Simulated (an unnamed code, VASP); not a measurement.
# WO2 in two plane-wave programs, part 2 of 2

One calculation is typed for both programs; each brings its own data sets. How far apart do they land? Of the first pair: The structure shown is the start of the unnamed-code relaxation below; VASP solves that cell, so the two are compared at the walk's first step.

VASP 6.6.1 and the unnamed code.

So far: The structure; the unnamed code: relaxation, LDA; VASP: single point, LDA, start cell, pair 1.

## Step 3: VASP: single point, LDA, start cell, pair 1 (continued)

Level of this step: LDA, no spin polarisation; plane waves and PAW (W, O) (VASP).

Numbers of over 12 decimals in the logs are rounded to 6 here.

Parts of OUTCAR (step 3):

```text
ion  position               nearest neighbor table
   1  0.000  0.000  0.321-   2 2.12   3 2.12   3 2.12   2 2.12   3 2.12   2 2.12
   2  0.333  0.667  0.365-   1 2.12   1 2.12   1 2.12
   3  0.667  0.333  0.278-   1 2.12   1 2.12   1 2.12

  LATTYP: Found a hexagonal cell.
 ALAT       =     2.9680000000
 C/A-ratio  =     9.7011081536

 Subroutine GETGRP returns: Found 12 space group operations
 (whereof  6 operations were pure point group operations)

The static configuration has the point symmetry C_3v.
 The point group associated with its full space group is D_3d.

 Found     12 irreducible k-points:

   k-points           NKPTS =     12   k-points in BZ     NKDIM =     12   number of bands    NBANDS=     15

   dimension x,y,z NGX =    24 NGY =   24 NGZ =  216
   dimension x,y,z NGXF=    48 NGYF=   48 NGZF=  432

   ENCUT  =  520.0 eV  38.22 Ry    6.18 a.u.   5.52  5.52 53.54*2*pi/ulx,y,z

   NELECT =      18.0000    total number of electrons

 k-points in reciprocal lattice and weights: Automatic mesh
   0.00000000  0.00000000  0.00000000       0.012
   0.11111111 -0.00000000  0.00000000       0.074
   0.22222222 -0.00000000  0.00000000       0.074
   0.33333333 -0.00000000  0.00000000       0.074
   0.44444444 -0.00000000  0.00000000       0.074
   0.11111111  0.11111111  0.00000000       0.074
   0.22222222  0.11111111  0.00000000       0.148
   0.33333333  0.11111111  0.00000000       0.148
   0.44444444  0.11111111  0.00000000       0.074
   0.22222222  0.22222222  0.00000000       0.074
   0.33333333  0.22222222  0.00000000       0.148
   0.33333333  0.33333333  0.00000000       0.025

 dipolmoment           0.000000      0.000000     -0.000001 electrons x Angstroem

 average (electrostatic) potential at core
       1 -52.6389       2 -82.1916       3 -82.1916

 E-fermi :  -4.9510

 k-point     1 :       0.0000    0.0000    0.0000
  band No.  band energies     occupation
    ...
      6      -8.6006      2.00000
      7      -7.8736      2.00000
      8      -7.8736      2.00000
      9      -5.3270      2.00000
     10      -5.3270      2.00000
     11      -4.4125      0.00000
     12      -1.7400      0.00000
     13      -1.0478      0.00000
     14      -1.0478      0.00000
     15       1.3141      0.00000

 k-point     2 :       0.1111   -0.0000    0.0000
  band No.  band energies     occupation
    ...
      6      -8.6608      2.00000
      7      -8.3284      2.00000
      8      -8.1674      2.00000
      9      -5.3853      2.00000
     10      -4.9627      1.28350
     11      -4.3229      0.00000
     12      -1.4468      0.00000
     13      -1.0275      0.00000
     14      -0.9635      0.00000
     15       1.7389      0.00000

 k-point     3 :       0.2222   -0.0000    0.0000
  band No.  band energies     occupation
    ...
      5     -10.5229      2.00000
      6     -10.0442      2.00000
      7      -8.5815      2.00000
      8      -8.1229      2.00000
      9      -5.7309      2.00000
     10      -4.2350      0.00000
     11      -3.9679      0.00000
     12      -1.5790      0.00000
     13      -0.7177      0.00000
     14       0.3269      0.00000
    ...

  Total       -7.0109169     -7.0109147     -6.0889154     -0.0000000      0.0000000      0.0000000
  in kB      -51.1377715    -51.1377557    -44.4126738     -0.0000000      0.0000000      0.0000000
  external PRESSURE =     -48.8960670 kB  Pullay stress =       0.0000000 kB

  energy-cutoff  :      520.00
  volume of cell :      219.66
      direct lattice vectors                 reciprocal lattice vectors
     2.968000000  0.000000000  0.000000000     0.336927224  0.194525053  0.000000000
    -1.484000000  2.570363000  0.000000000     0.000000000  0.389050107  0.000000000
     0.000000000  0.000000000 28.792889000     0.000000000  0.000000000  0.034730798

 POSITION                                       TOTAL-FORCE (eV/Angst)
 -----------------------------------------------------------------------------------
      0.00000      0.00000      9.24822         0.000000     -0.000000      0.000000
     -0.00000      1.71358     10.49644         0.000000     -0.000000     -2.417943
      1.48400      0.85679      8.00000        -0.000000      0.000000      2.417943
 -----------------------------------------------------------------------------------
    total drift:                               -0.000000     -0.000000      0.000021

  FREE ENERGIE OF THE ION-ELECTRON SYSTEM (eV)
  ---------------------------------------------------
  free  energy   TOTEN  =       -29.9505021594 eV

  energy  without entropy=      -29.9458682412  energy(sigma->0) =      -29.94818520

 vacuum level on the upper side and lower side of the slab         1.825         1.825

 total charge
# of ion       s       p       d       tot
------------------------------------------
    1        0.535   0.697   4.013   5.245
    2        1.570   3.341   0.000   4.911
    3        1.570   3.341   0.000   4.911
--------------------------------------------------
tot          3.675   7.379   4.013  15.067

[... 3 further parts left out ...]
```

This run has no spin polarisation, so a moment on W, if there is one, isn't seen. The data set W keeps the semicore shell frozen, which is cheaper and a little less accurate.

## Step 4: Comparison

Known differences besides the potentials themselves: the unnamed code cuts the interaction across the vacuum, VASP repeats the sheet with a dipole correction (LDIPOL); the data sets hold 26 valence electrons in the unnamed code (on its default PAW (the set named soft_2) files) and 18 in VASP; the cutoff is 420 eV in the unnamed code and 520 eV in VASP; VASP's log shows a relativistic correction to its local exchange, the unnamed code's none. Total energies have different zeros and are not compared.

Forces (eV/Å; atoms numbered as in POSCAR):

| atom | unnamed code x, y, z | VASP x, y, z |
| --- | --- | --- |
| W1 | 0.000, 0.000, 0.000 | 0.000, 0.000, 0.000 |
| O2 | 0.000, 0.000, -2.442 | 0.000, 0.000, -2.418 |
| O3 | 0.000, 0.000, 2.442 | 0.000, 0.000, 2.418 |

The forces differ by 11 meV/Å r.m.s., which is 1.0 % of the r.m.s. force of 1.140 eV/Å (both taken over all components). Where the cell holds vacuum, a pressure given here is an average over it and none of the material.

## Step 5: unnamed code: relaxation, LDA

This run makes the geometry at which the two programs are then compared.

The structure compared here is the end of the unnamed-code relaxation.

This is the run of step 2 again, met here at its other cell.

## Step 6: VASP: single point, LDA, relaxed cell, pair 2

The same cell, functional (in two slightly different forms), mesh and smearing now go to VASP, with its own data sets.

The input, INCAR:

```
SYSTEM = WO2
PREC = Accurate
ENCUT = 520
EDIFF = 1E-06
NELM = 120
ISMEAR = -1
SIGMA = 0.02
LREAL = .FALSE.
ALGO = Normal
GGA = PW92
NBANDS = 15
LASPH = .TRUE.
LORBIT = 11
LWAVE = .FALSE.
LCHARG = .FALSE.
ISIF = 2
LDIPOL = .TRUE.
IDIPOL = 3
DIPOL = 0.5 0.5 0.321
LVHAR = .TRUE.
GGA_COMPAT = .FALSE.
NELMDL = -8
```

The input, POSCAR:

```
WO2
1.0
    2.8649226181      0.0000000000      0.0000000000
   -1.4324613091      2.4810957672      0.0000000000
    0.0000000000      0.0000000000     28.7928888076
W O
1 2
Direct
    0.0000000000      0.0000000000      0.3211981356
    0.3333333333      0.6666666667      0.3618965553
    0.6666666667      0.3333333333      0.2804997158
```

The input, KPOINTS:

```
Automatic mesh
0
Gamma
9 9 1
0 0 0
```

Potentials, in the order of the species: W and O (LDA family, release 64).

Run with:

```bash
$ mpirun -np 1 vasp_std
```

Log:

```text
[banner, memory and clock lines left out]
running    1 mpi-ranks, on    1 nodes
[...]
[... a notice as in an earlier step ...]

 LDA part: xc-table for (Slater(with rela. corr.)+PW92), standard interpolation
 POSCAR, INCAR and KPOINTS ok, starting setup
[...]
entering main loop
       N       E                     dE             d eps       ncg     rms          rms(c)
DAV:   1     0.151234075920E+03    0.15123E+03   -0.69279E+03   384   0.881E+02
DAV:   2    -0.161601512312E+02   -0.16739E+03   -0.15596E+03   641   0.208E+02
DAV:   3    -0.347762207877E+02   -0.18616E+02   -0.18384E+02   479   0.872E+01
DAV:   4    -0.350807923332E+02   -0.30457E+00   -0.30332E+00   479   0.128E+01
[...]
DAV:  22    -0.303877465981E+02   -0.24032E-05   -0.64013E-08   390   0.172E-03    0.462E-04
DAV:  23    -0.303877481756E+02   -0.15774E-05   -0.50961E-08   390   0.928E-04    0.177E-03
DAV:  24    -0.303877486256E+02   -0.45007E-06   -0.92942E-09   411   0.475E-04
   1 F= -.30387749E+02 E0= -.30386593E+02  d E =-.231170E-02
```

Parts of OUTCAR (step 6):

```text
  Total        0.3205827      0.3205827      0.3222210     -0.0000000      0.0000000      0.0000000
  in kB        2.5096256      2.5096256      2.5224510     -0.0000000      0.0000000      0.0000000
  external PRESSURE =       2.5139008 kB  Pullay stress =       0.0000000 kB

 POSITION                                       TOTAL-FORCE (eV/Angst)
 -----------------------------------------------------------------------------------
      0.00000      0.00000      9.24822        -0.000000     -0.000000     -0.000000
     -0.00000      1.65406     10.42005         0.000000      0.000000      0.161409
      1.43246      0.82703      8.07640        -0.000000      0.000000     -0.161409
 -----------------------------------------------------------------------------------
    total drift:                               -0.000000     -0.000000      0.000095

  FREE ENERGIE OF THE ION-ELECTRON SYSTEM (eV)
  ---------------------------------------------------
  free  energy   TOTEN  =       -30.3877486256 eV

  energy  without entropy=      -30.3854369250  energy(sigma->0) =      -30.38659278

[... 1 part as in an earlier step ...]

[... 2 further parts left out ...]
[key lines of the parts left out:]
E-fermi :  -4.3668
```

## Step 7: Differences

What differs besides the data sets and the points named for the pairs above, as far as they apply: the data sets hold 26 valence electrons in the unnamed code (on its default PAW (the set named soft_2) files) and 18 in VASP. Total energies have different zeros and are not compared.

Forces (eV/Å; atoms numbered as in POSCAR):

| atom | unnamed code x, y, z | VASP x, y, z |
| --- | --- | --- |
| W1 | 0.000, 0.000, 0.000 | 0.000, 0.000, 0.000 |
| O2 | 0.000, 0.000, -0.002 | 0.000, 0.000, 0.161 |
| O3 | 0.000, 0.000, 0.002 | 0.000, 0.000, -0.161 |

The forces differ by 77 meV/Å r.m.s., where the r.m.s. force is 0.001 eV/Å in the unnamed code and 0.076 eV/Å in VASP: the atoms lie near their places of rest in the unnamed code, so a percentage would say little (all taken over all components). Where the cell holds vacuum, a pressure given here is an average over it and none of the material.

## Step 8: What the set-up changes

Further runs change the set-up of one program: the unnamed code's method, potentials or start, or VASP's data sets, cutoff or form of LDA. The table gives that difference for each run.

| run | r.m.s. force difference (meV/Å) |
| --- | --- |
| as above | 77 |
| VASP with the data sets W_sv and O | 108 |

## Step 9: Summary of results

- r.m.s. force difference (single point, LDA, start cell, pair 1): 1.0 % of the r.m.s. force
- r.m.s. force difference (single point, LDA, relaxed cell, pair 2): 77 meV/Å

What this shows: The r.m.s. force difference is 77 meV/Å (single point, LDA, relaxed cell, pair 2), beyond the 12 meV/Å picked in this series as the mark of a large difference. The data sets hold unlike numbers of valence electrons (26 in the unnamed code and 18 in VASP), so part of the differences may come from the potentials. Single point, LDA, relaxed cell, pair 2, VASP with the data sets W_sv and O: r.m.s. force difference goes from 77 to 108 meV/Å. How closely two codes agree says nothing of how well the functional describes the real material.

[Lines on the potential files, build, host, timing and source positions are cut from VASP's logs without a mark.]

[Logs are printed without paths, hosts, clocks, repeated set-up lines and the standing remarks that a program may print on its own settings, such as how far it seeks lower states.]

[Hosts, paths, dates, database ids (printed as entryN), source tags and the programs' standing remarks are cut or masked in the printed files.]

[VASP runs that did not converge can be left out without a line of their own.]
